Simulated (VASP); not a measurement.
VASP runs on Zr$_{2}$SN$_{2}$ (space group P-3m1) share one base input (LDA (Ceperley-Alder, Perdew-Zunger), plane waves, VASP's LDA PAW potentials (set 64)) and change the settings named in each case.

### POSCAR
```
Zr2SN2
1
    3.6321170000     0.0000000000     0.0000000000
   -1.8160590000     3.1455050000     0.0000000000
    0.0000000000     0.0000000000     6.4600500000
Zr S N
2 1 2
Direct
  0.6666670000   0.3333330000   0.2958400000
  0.3333330000   0.6666670000   0.7041600000
  0.0000000000   0.0000000000   0.0000000000
  0.3333330000   0.6666670000   0.3656700000
  0.6666670000   0.3333330000   0.6343300000
```

KPOINTS:
```
Automatic mesh
0
Gamma
5 5 3
0 0 0
```

### INCAR
```
SYSTEM = Zr2SN2
PREC = Accurate
ENCUT = 400
EDIFF = 1E-6
NELM = 100
ALGO = Normal
LREAL = .FALSE.
LASPH = .TRUE.
ISMEAR = 0
SIGMA = 0.01
LMAXMIX = 4
LWAVE = .FALSE.
LCHARG = .FALSE.
ISIF = 2
```

POTCAR, in this order: Zr_sv S N (LDA.64 set). Program: vasp_std.

```csv
change,E(σ→0) (eV/atom),pressure (GPa),largest force (eV/Å)
base run,-10.1403,-11.27,0.323
"GGA = PS, POTCAR Zr_sv S N (PBE.64 set)",-9.7618,-7.92,0.207
"GGA_COMPAT = .FALSE., LNONCOLLINEAR = .TRUE., LSORBIT = .TRUE., MAGMOM = 0.0 0.0 0.0 0.0 0.0 0.0 0.0 0.0 0.0 0.0 0.0 0.0 0.0 0.0 0.0, program vasp_ncl",-10.1690,-11.29,0.324
KPOINTS 3×3×2 Γ-centred mesh,-10.1303,-11.16,0.317
"LDAU = .TRUE., LDAUJ = 0 0 0, LDAUL = 2 -1 -1, LDAUTYPE = 2, LDAUU = 4.0 0 0",-9.1382,-3.14,0.327
```
 Energies of different potentials or functionals have different zeros.  At 400 eV the pressure can carry a Pulay error.

Left out are runs that ran out of time, are held back, or changed the cell or the kind of run, fixed moments of cells without a moment, rows past the twelfth, gaps on odd meshes, pressures of charged cells and columns that move by less than the noise.

The structure comes from a computed database's Zr2SN2 entry (P-3m1); how it stands against other phases isn't given here. The cell was not relaxed at this level, forces remain on its atoms, its lattice was scaled by up to 2.5 %.
